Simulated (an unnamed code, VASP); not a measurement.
**One calculation of InS, two programs**

The input INCAR:

```
PREC = Accurate ; ENCUT = 520
EDIFF = 1E-6 ; ISMEAR = 0
SIGMA = 0.01 ; LREAL = False
LASPH = True ; NELM = 150
ALGO = Fast ; ISIF = 2
LWAVE = False ; LCHARG = False
LNONCOLLINEAR = True ; MAGMOM = 0 0 0 0 0 0 0 0 0 0 0 0
LORBIT = 11 ; LSORBIT = True
GGA_COMPAT = False ; LORBMOM = True
LDIPOL = True ; IDIPOL = 3
DIPOL = 0.5 0.5 0.328 ; GGA = PE
NBANDS = 52
```

KPOINTS

```
Automatic mesh
0
Gamma
  6 6 1
```

File POSCAR:

```
InS
1.0
    3.8818194894      0.0000000000      0.0000000000
   -1.9409097447      3.3617542907      0.0000000000
    0.0000000000      0.0000000000     33.5086399960
In S
2 2
Direct
    0.3333333333      0.6666666667      0.3700526541
    0.3333333333      0.6666666667      0.2864944335
    0.6666666667      0.3333333333      0.4049036390
    0.6666666667      0.3333333333      0.2516434486
```

Input for the unnamed code:

```yaml
crystal:
  lattice:
    - [3.8818194894, 0.0, 0.0]
    - [-1.9409097447, 3.3617542907, 0.0]
    - [0.0, 0.0, 33.508639996]
  atoms:
    - { symbol: In, position: [0.3333333333, 0.6666666667, 0.3700526541] }
    - { symbol: In, position: [0.3333333333, 0.6666666667, 0.2864944335] }
    - { symbol: S, position: [0.6666666667, 0.3333333333, 0.404903639] }
    - { symbol: S, position: [0.6666666667, 0.3333333333, 0.2516434486] }
  periodic: [true, true, false]
kpoints:
  mp_grid: { grid: [6, 6, 1] }
hamiltonian:
  xc: pbe
scf:
  occupations: { method: fixed }
  n_extra_bands: 32
magnetization:
  noncollinear: true
  spin_orbit: true
output:
  optics: { e_range: [0, 14], de: 0.05, sigma: 0.1, bands: scf }
```

Alike in both runs: task single point; functional PBE; k mesh 6 × 6 × 1; non-collinear spin, spin-orbit coupling.

|  | VASP | unnamed code |
| --- | --- | --- |
| version | VASP 6.6.1 | unnamed code |
| potentials or method | VASP PAW PBE potentials, release 64 (In_d, S) | plane waves, PAW |
| plane-wave cutoff (eV) | 520 | 420 |
| occupations | gaussian, width 0.01 eV | fixed |
| valence electrons in the cell | 38 | 38 |

|  | VASP | unnamed code | unnamed code less VASP |
| --- | --- | --- | --- |
| gap on the k mesh at the Fermi level (eV) | 1.79 | 1.78 | -0.009 |
| net moment per atom (μB) | 0.00 | 0.00 | 0.000 |

The unnamed code warned: «optics_gap_not_shown_off_mesh».

Cost of the runs:

- unnamed code: 49 s of wall time on 4 threads of an Intel Xeon Platinum 8488C (Sapphire Rapids), started by `dft run input.yaml --threads 4 --pin off --max-ram 5529MiB --backend cpu --events-out ev --progress --plain --runs-dir out`.

Each time is that of a single run on a shared host, so it is rough. A time includes anything else that the run computed. The unnamed code was a development build.
